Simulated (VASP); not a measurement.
# Mg12O11 (a cell with a defect) in VASP: further runs, part 2 of 3

VASP 6.6.1. Earlier steps stand in the parts before.

## (3) Single point, r2SCAN

Input file POSCAR:

```
Mg12O11
1.0
    0.0000000000      4.2144040000      4.2144040000
    4.2144040000      0.0000000000      4.2144040000
    6.3216060000      6.3216060000      0.0000000000
O Mg
11 12
Direct
    0.7542990000      0.2556270000      0.1567010000
    0.7434630000      0.2446800000      0.8434500000
    0.2480970000      0.7496240000      0.1733490000
    0.7490670000      0.2499250000      0.4999850000
    0.2494180000      0.7508160000      0.8268530000
    0.2488900000      0.2503600000      0.5000890000
    0.7393310000      0.7488680000      0.1743430000
    0.7582650000      0.7513890000      0.8257490000
    0.2476640000      0.2407770000      0.1742760000
    0.2502600000      0.2595870000      0.8257230000
    0.7483660000      0.7500470000      0.5000600000
    0.0026020000      0.9965040000      0.0000380000
    0.9787190000      0.0155170000      0.6825860000
    0.5189580000      0.4848390000      0.3175490000
    0.9834110000      0.0203860000      0.3175590000
    0.4951750000      0.5038300000      0.0000720000
    0.5142300000      0.4799770000      0.6825940000
    0.0020270000      0.5033460000      0.9947460000
    0.5179600000      0.0191730000      0.3173620000
    0.9798110000      0.4810840000      0.6827400000
    0.4957050000      0.9970430000      0.0053140000
    0.9968190000      0.4982030000      0.3353900000
    0.5008260000      0.0021240000      0.6647630000
```

Input file INCAR.step1:

```
SYSTEM = Mg12O11
PREC = Accurate
ENCUT = 580
ISMEAR = -1
SIGMA = 0.05
LREAL = .False.
LASPH = .True.
NELM = 120
NBANDS = 62
NELECT = 88.0
ISYM = 0
GGA = PE
ALGO = Normal
EDIFF = 1E-5
LWAVE = .True.
LCHARG = .False.
GGA_COMPAT = .False.
```

Input file INCAR.step2:

```
SYSTEM = Mg12O11
PREC = Accurate
ENCUT = 580
EDIFF = 1E-6
ISMEAR = -1
SIGMA = 0.05
LREAL = .False.
LASPH = .True.
NELM = 120
ALGO = Normal
ISIF = 2
LWAVE = .False.
LCHARG = .False.
METAGGA = R2SCAN
LMIXTAU = .True.
NBANDS = 62
NELECT = 88.0
ISYM = 0
ISTART = 1
GGA_COMPAT = .False.
```

Input file KPOINTS:

```
Automatic mesh
0
Gamma
  1 1 1
  0.25 0.25 0.25
```

Potentials or basis: VASP PAW PBE potentials, release 64 (O, Mg).

The run is started by

```sh
$ cat potpaw_PBE.64/O/POTCAR potpaw_PBE.64/Mg/POTCAR > POTCAR
$ cp INCAR.step1 INCAR
$ mpirun -np 1 vasp_std > vasp.out
$ cp INCAR.step2 INCAR
$ mpirun -np 1 vasp_std > vasp.out
```

OUTCAR:

```text
SYSTEM = Mg12O11
   PREC = Accurate
   ENCUT = 580
   EDIFF = 1E-6
   ISMEAR = -1
   LREAL = .False.
   LASPH = .True.
   NELM = 120
   ISIF = 2
   METAGGA = R2SCAN
   NELECT = 88.0
   ISYM = 0
   ISTART = 1

 ion  position               nearest neighbor table
   1  0.754  0.256  0.157-  15 1.98  14 1.98  19 1.99  16 2.08  12 2.08  18 2.09
   2  0.743  0.245  0.843-  13 1.98  17 1.98  20 1.99  12 2.08  16 2.08  21 2.09
   3  0.248  0.750  0.173-  15 2.06  14 2.06  21 2.09  22 2.12  12 2.13  16 2.13
   4  0.749  0.250  0.500-  22 2.09  23 2.09  15 2.13  13 2.13  14 2.13  17 2.13
   5  0.249  0.751  0.827-  13 2.06  17 2.06  18 2.09  23 2.12  12 2.13  16 2.13
   6  0.249  0.250  0.500-  23 2.10  22 2.10  14 2.13  20 2.13  13 2.13  19 2.14
   7  0.739  0.749  0.174-  14 2.05  19 2.05  21 2.10  22 2.10  12 2.15  18 2.17
   8  0.758  0.751  0.826-  13 2.05  20 2.05  18 2.10  23 2.10  16 2.15  21 2.17
   9  0.248  0.241  0.174-  15 2.05  19 2.05  21 2.10  22 2.10  16 2.15  18 2.17
  10  0.250  0.260  0.826-  17 2.05  20 2.05  18 2.10  23 2.10  12 2.15  21 2.17
  11  0.748  0.750  0.500-  22 2.10  23 2.10  17 2.13  19 2.13  15 2.14  20 2.14
  12  0.003  0.997  0.000-   2 2.08   1 2.08   3 2.13   5 2.13  10 2.15   7 2.15  13 2.86  15 2.86
                            20 2.86  19 2.87  16 2.94  21 2.96  18 2.96  23 2.98  22 2.98  18 3.00
  13  0.979  0.016  0.683-   2 1.98   8 2.05   5 2.06   4 2.13   6 2.13  17 2.77  20 2.78  12 2.86
[... 248 lines left out ...]
     55      13.4622      0.00000
     56      13.6948      0.00000
 [bands above 56 left out]

------------------------ aborting loop because EDIFF is reached ----------------------------------------

  FORCE on cell =-STRESS in cart. coord.  units (eV):
  Direction    XX          YY          ZZ          XY          YZ          ZX
  --------------------------------------------------------------------------------------
  -------------------------------------------------------------------------------------
  Total      -12.3028312    -12.3003439    -16.0720609     -5.0229550      0.4109027      0.4127650
  in kB      -87.7780432    -87.7602968   -114.6706833    -35.8376989      2.9317020      2.9449889
  external PRESSURE =     -96.7363411 kB  Pullay stress =       0.0000000 kB

 VOLUME and BASIS-vectors are now :
 -----------------------------------------------------------------------------
  energy-cutoff  :      580.00
  volume of cell :      224.56
      direct lattice vectors                 reciprocal lattice vectors
     0.000000000  4.214404000  4.214404000    -0.118640738  0.118640738  0.118640738
     4.214404000  0.000000000  4.214404000     0.118640738 -0.118640738  0.118640738
     6.321606000  6.321606000  0.000000000     0.079093825  0.079093825 -0.079093825

 POSITION                                       TOTAL-FORCE (eV/Angst)
 -----------------------------------------------------------------------------------
      2.06792      4.16952      4.25624         0.040219      0.039145     -0.033282
      6.36314      8.46521      4.16443        -0.044032     -0.045822      0.033991
      4.25506      2.14143      4.20480         0.010345      0.014192     -0.002356
      4.21399      6.31758      4.21016         0.004335      0.006025     -0.001953
      8.39128      6.27819      4.21539        -0.014329     -0.012223      0.004099
      4.21648      4.21029      2.10404         0.000389     -0.002770     -0.001411
[... 15 lines left out ...]
      4.21983      6.32120      6.30063        -0.022109     -0.019309      0.018766
      4.21132      6.31305      2.11963         0.014702      0.016421     -0.019121
 -----------------------------------------------------------------------------------
    total drift:                                0.001978     -0.008318      0.009794

  FREE ENERGIE OF THE ION-ELECTRON SYSTEM (eV)
  ---------------------------------------------------
  free  energy   TOTEN  =      -189.8400208605 eV

  energy  without entropy=     -189.8400208604  energy(sigma->0) =     -189.84002086
```

OSZICAR.step1:

```text
N       E                     dE             d eps       ncg     rms          rms(c)
DAV:   1     0.492898523300E+03    0.49290E+03   -0.45098E+04   124   0.139E+03
DAV:   2    -0.114174642403E+03   -0.60707E+03   -0.58557E+03   146   0.284E+02
DAV:   3    -0.158813284200E+03   -0.44639E+02   -0.44384E+02   152   0.809E+01
DAV:   4    -0.159246074824E+03   -0.43279E+00   -0.43196E+00   152   0.884E+00
DAV:   5    -0.159249716401E+03   -0.36416E-02   -0.36397E-02   160   0.787E-01    0.242E+01
DAV:   6    -0.141105680761E+03    0.18144E+02   -0.72714E+01   144   0.319E+01    0.772E+00
DAV:   7    -0.140771894037E+03    0.33379E+00   -0.20894E+00   144   0.526E+00    0.493E+00
DAV:   8    -0.140500017308E+03    0.27188E+00   -0.66874E-01   144   0.460E+00    0.911E-01
DAV:   9    -0.140488271136E+03    0.11746E-01   -0.10534E-01   160   0.130E+00    0.357E-01
DAV:  10    -0.140490457973E+03   -0.21868E-02   -0.16309E-02   144   0.623E-01    0.254E-01
DAV:  11    -0.140489568836E+03    0.88914E-03   -0.25825E-03   152   0.289E-01    0.125E-01
DAV:  12    -0.140489478318E+03    0.90518E-04   -0.16726E-03   152   0.224E-01    0.242E-02
DAV:  13    -0.140489502302E+03   -0.23984E-04   -0.20442E-04   144   0.631E-02    0.144E-02
DAV:  14    -0.140489509342E+03   -0.70400E-05   -0.27003E-05   128   0.239E-02
   1 F= -.14048951E+03 E0= -.14048951E+03  d E =-.582270E-09
```

It took 11 min on 1 thread of Intel Xeon 8259CL, shared host; peak memory 0.41 GiB.

Results:

| Property | Result |
| --- | --- |
| Free energy | -189.8400 eV |
| Largest force | 0.190 eV/Å |

Forces in eV/Å, atoms in the order of the input:
```
O    0.040  0.039 -0.033
O   -0.044 -0.046  0.034
O    0.010  0.014 -0.002
O    0.004  0.006 -0.002
O   -0.014 -0.012  0.004
O    0.000 -0.003 -0.001
O    0.026  0.020 -0.033
O   -0.029 -0.020  0.038
O    0.024  0.029 -0.039
O   -0.015 -0.030  0.033
O    0.003  0.009  0.009
Mg   0.032 -0.031 -0.004
Mg   0.185  0.015 -0.015
Mg  -0.189 -0.015  0.016
Mg  -0.018 -0.186  0.017
Mg  -0.029  0.029 -0.001
Mg   0.014  0.186 -0.015
Mg  -0.009 -0.011 -0.010
Mg  -0.015 -0.021  0.185
Mg   0.016  0.016 -0.186
Mg   0.015  0.014  0.006
Mg  -0.022 -0.019  0.019
Mg   0.015  0.016 -0.019
```

Levels at points of the mesh, in eV from the Fermi level:
| k point | band 40 | band 41 | band 42 | band 43 | band 44 | band 45 | band 46 | band 47 | band 48 | band 49 |
| --- | --- | --- | --- | --- | --- | --- | --- | --- | --- | --- |
| (0.25, 0.25, 0.25) | -1.61 | -1.56 | -1.45 | -1.26 | -1.20 | 1.56 | 5.97 | 6.81 | 6.94 | 7.33 |

Caveat: the k points lie up to 1.29 Å⁻¹ apart; the cell carries a net charge on a neutralising background, which shifts energy and pressure; the cell is charged against a uniform background, so pressure and absolute levels hang on convention; the PAW data sets were made with another functional, which shifts forces and pressure a little.

## (4) Single point, PBEsol, collinear spin

Input file INCAR:

```
PREC = Accurate
ENCUT = 520
EDIFF = 1E-6
ISMEAR = -1
SIGMA = 0.05
LREAL = F
LASPH = T
NELM = 200
ALGO = Normal
ISIF = 2
LWAVE = F
LCHARG = F
ISPIN = 2
MAGMOM = 0 0 0 0 0 0 0 0 0 0 0 0 0.167 0.167 0.167 0 0.167 0 0.167 0.167 0 0 0
LORBIT = 11
GGA = PS
NELECT = 89.0
ISYM = 0
NBANDS = 66
GGA_COMPAT = F
```

KPOINTS is that of step 3.

Input file POSCAR:

```
Mg12O11
1.0
    0.0000000000      4.2144040000      4.2144040000
    4.2144040000      0.0000000000      4.2144040000
    6.3216060000      6.3216060000      0.0000000000
O Mg
11 12
Direct
    0.7510710000      0.2524500000      0.1624380000
    0.7465880000      0.2479710000      0.8376410000
    0.2496140000      0.7510330000      0.1697330000
    0.7488160000      0.2502040000      0.5000460000
    0.2479870000      0.7493310000      0.8303350000
    0.2488940000      0.2502250000      0.5000270000
    0.7451450000      0.7497270000      0.1697650000
    0.7524870000      0.7505550000      0.8303810000
    0.2485120000      0.2463470000      0.1697630000
    0.2492760000      0.2538220000      0.8303900000
    0.7488610000      0.7501070000      0.5000590000
    0.0006160000      0.9984020000      0.0000440000
    0.9875030000      0.0089680000      0.6757800000
    0.5101930000      0.4913720000      0.3242890000
    0.9900640000      0.0114550000      0.3243690000
    0.4970060000      0.5019610000      0.0000530000
    0.5076460000      0.4888450000      0.6757730000
    0.0007400000      0.5020210000      0.9971180000
    0.5090660000      0.0103610000      0.3251640000
    0.9886070000      0.4899550000      0.6750200000
    0.4969710000      0.9982710000      0.0030000000
    0.9982880000      0.4996030000      0.3340420000
    0.4994130000      0.0007430000      0.6660630000
```

Potentials or basis: VASP PAW PBE potentials, release 64 (O, Mg).

The run is started by

```sh
$ cat potpaw_PBE.64/O/POTCAR potpaw_PBE.64/Mg/POTCAR > POTCAR
$ mpirun -np 1 vasp_std > vasp.out
```

OUTCAR:

```text
PREC = Accurate
   ENCUT = 520
   EDIFF = 1E-6
   ISMEAR = -1
   LREAL = F
   LASPH = T
   NELM = 200
   ISIF = 2
   ISPIN = 2
   LORBIT = 11
   GGA = PS
   NELECT = 89.0
   ISYM = 0

 ion  position               nearest neighbor table
   1  0.751  0.252  0.162-  14 2.03  15 2.03  19 2.04  12 2.10  16 2.10  18 2.10
   2  0.747  0.248  0.838-  17 2.03  13 2.03  20 2.04  16 2.10  12 2.10  21 2.10
   3  0.250  0.751  0.170-  15 2.08  14 2.08  21 2.08  22 2.12  12 2.12  16 2.12
   4  0.749  0.250  0.500-  23 2.10  22 2.10  17 2.12  15 2.12  14 2.12  13 2.12
   5  0.248  0.749  0.830-  13 2.08  17 2.08  18 2.08  23 2.12  16 2.12  12 2.12
   6  0.249  0.250  0.500-  23 2.11  22 2.11  19 2.12  20 2.12  14 2.12  13 2.12
   7  0.745  0.750  0.170-  14 2.08  19 2.08  21 2.10  22 2.11  12 2.12  18 2.14
   8  0.752  0.751  0.830-  13 2.08  20 2.08  18 2.10  23 2.11  16 2.12  21 2.14
   9  0.249  0.246  0.170-  15 2.08  19 2.08  21 2.10  22 2.11  16 2.12  18 2.14
  10  0.249  0.254  0.830-  17 2.08  20 2.08  18 2.10  23 2.11  12 2.12  21 2.14
[... 328 lines left out ...]
  external PRESSURE =     -36.1764177 kB  Pullay stress =       0.0000000 kB

 VOLUME and BASIS-vectors are now :
 -----------------------------------------------------------------------------
  energy-cutoff  :      520.00
  volume of cell :      224.56
      direct lattice vectors                 reciprocal lattice vectors
     0.000000000  4.214404000  4.214404000    -0.118640738  0.118640738  0.118640738
     4.214404000  0.000000000  4.214404000     0.118640738 -0.118640738  0.118640738
     6.321606000  6.321606000  0.000000000     0.079093825  0.079093825 -0.079093825

 POSITION                                       TOTAL-FORCE (eV/Angst)
 -----------------------------------------------------------------------------------
      2.09080      4.19219      4.22924        -0.004975     -0.000587      0.002372
      6.34029      8.44166      4.19147         0.001373      0.005487     -0.005527
      4.23814      2.12496      4.21713         0.001362      0.005634     -0.010440
      4.21555      6.31691      4.21027        -0.001383      0.002608     -0.000389
      8.40703      6.29417      4.20310        -0.001592     -0.002366      0.010648
      4.21552      4.20991      2.10349         0.000159      0.000544     -0.003611
[... 15 lines left out ...]
      4.21721      6.31887      6.31272        -0.003119     -0.002474      0.000150
      4.21372      6.31532      2.10786         0.002579      0.002053     -0.001020
 -----------------------------------------------------------------------------------
    total drift:                               -0.000418      0.000672      0.000269

  FREE ENERGIE OF THE ION-ELECTRON SYSTEM (eV)
  ---------------------------------------------------
  free  energy   TOTEN  =      -142.6272517560 eV

  energy  without entropy=     -142.6272490589  energy(sigma->0) =     -142.62725041

 total charge

# of ion       s       p       d       tot
------------------------------------------
    1        1.533   3.570   0.000   5.103
    2        1.533   3.571   0.000   5.103
    3        1.535   3.536   0.000   5.071
    4        1.542   3.502   0.000   5.044
    5        1.535   3.536   0.000   5.071
    6        1.535   3.525   0.000   5.060
[... 15 lines left out ...]
   22        0.143   0.176   0.078   0.397
   23        0.143   0.176   0.078   0.397
--------------------------------------------------
tot         18.662  41.011   0.912  60.585

 magnetization (x)

# of ion       s       p       d       tot
------------------------------------------
    1        0.000   0.001   0.000   0.001
    2        0.000   0.001   0.000   0.001
    3        0.004   0.011   0.000   0.014
    4        0.004  -0.008   0.000  -0.004
    5        0.004   0.011   0.000   0.015
    6        0.005   0.024   0.000   0.029
[... 15 lines left out ...]
   22       -0.000  -0.000  -0.000  -0.001
   23       -0.000  -0.000  -0.000  -0.001
--------------------------------------------------
tot          0.081   0.168   0.018   0.267
```

OSZICAR:

```text
N       E                     dE             d eps       ncg     rms          rms(c)
DAV:   1     0.447238488374E+03    0.44724E+03   -0.42724E+04   264   0.121E+03
DAV:   2    -0.119932990721E+03   -0.56717E+03   -0.54861E+03   316   0.262E+02
DAV:   3    -0.158541954084E+03   -0.38609E+02   -0.38370E+02   328   0.713E+01
DAV:   4    -0.158878521749E+03   -0.33657E+00   -0.33579E+00   328   0.737E+00
DAV:   5    -0.158881061437E+03   -0.25397E-02   -0.25387E-02   320   0.625E-01    0.226E+01
DAV:   6    -0.143015952080E+03    0.15865E+02   -0.60515E+01   318   0.284E+01    0.748E+00
DAV:   7    -0.142851951086E+03    0.16400E+00   -0.18113E+00   304   0.468E+00    0.473E+00
DAV:   8    -0.142639580370E+03    0.21237E+00   -0.55193E-01   312   0.394E+00    0.986E-01
DAV:   9    -0.142626144821E+03    0.13436E-01   -0.73968E-02   336   0.107E+00    0.289E-01
DAV:  10    -0.142627172687E+03   -0.10279E-02   -0.72648E-03   312   0.356E-01    0.167E-01
DAV:  11    -0.142627196757E+03   -0.24070E-04   -0.95247E-04   320   0.159E-01    0.586E-02
DAV:  12    -0.142627253436E+03   -0.56679E-04   -0.49850E-04   336   0.125E-01    0.343E-02
DAV:  13    -0.142627251350E+03    0.20868E-05   -0.85713E-05   320   0.476E-02    0.135E-02
DAV:  14    -0.142627251247E+03    0.10298E-06   -0.21784E-05   328   0.210E-02    0.443E-03
DAV:  15    -0.142627251756E+03   -0.50930E-06   -0.20366E-06   256   0.627E-03
   1 F= -.14262725E+03 E0= -.14262725E+03  d E =-.269716E-05  mag=     1.0002
```

Wall time 4.7 min (1 thread of Intel Xeon 8259CL, shared host); peak memory 0.49 GiB.

What came out:

- Free energy: -142.6273 eV
- Largest force: 0.024 eV/Å
- Net moment: 1.00 μB per cell
- Site moments: O +0.00, +0.01, -0.00, +0.03 (each value once); Mg +0.00, +0.02, -0.00 (each value once) μB
- Valence electrons inside the program's atomic spheres: O 5.10, 5.07, 5.04, 5.06 (each value once); Mg 0.40, 0.41 (each value once)

Forces on the atoms (eV/Å):
```
O   -0.005 -0.001  0.002
O    0.001  0.005 -0.006
O    0.001  0.006 -0.010
O   -0.001  0.003  0.000
O   -0.002 -0.002  0.011
O    0.000  0.001 -0.004
O    0.007 -0.004 -0.005
O   -0.008  0.004  0.010
O    0.002  0.004 -0.006
O    0.003 -0.010  0.008
O    0.003 -0.001  0.002
Mg   0.007 -0.005 -0.001
Mg   0.020  0.001  0.000
Mg  -0.018 -0.002  0.000
Mg  -0.003 -0.023  0.001
Mg  -0.006  0.008  0.000
Mg   0.001  0.019 -0.001
Mg   0.003  0.002 -0.011
Mg  -0.004 -0.003  0.023
Mg  -0.001  0.001 -0.021
Mg  -0.002 -0.002  0.009
Mg  -0.003 -0.002  0.000
Mg   0.003  0.002 -0.001
```

Levels at points of the mesh, in eV from the Fermi level:
Spin up:
| k point | band 41 | band 42 | band 43 | band 44 | band 45 | band 46 | band 47 | band 48 | band 49 | band 50 |
| --- | --- | --- | --- | --- | --- | --- | --- | --- | --- | --- |
| (0.25, 0.25, 0.25) | -2.74 | -2.64 | -2.41 | -2.35 | -0.66 | 3.77 | 4.51 | 4.66 | 5.03 | 6.03 |
Spin down:
```tsv
k point	band 40	band 41	band 42	band 43	band 44	band 45	band 46	band 47	band 48	band 49
(0.25, 0.25, 0.25)	-2.78	-2.72	-2.62	-2.38	-2.33	0.66	4.10	5.03	5.23	5.68
```

Caveat: the k points lie up to 1.29 Å⁻¹ apart; the cell carries a net charge on a neutralising background, which shifts energy and pressure; the cell is charged against a uniform background, so pressure and absolute levels hang on convention; the PAW data sets were made with another functional, which shifts forces and pressure a little.

(Continued in part 3 of 3.)
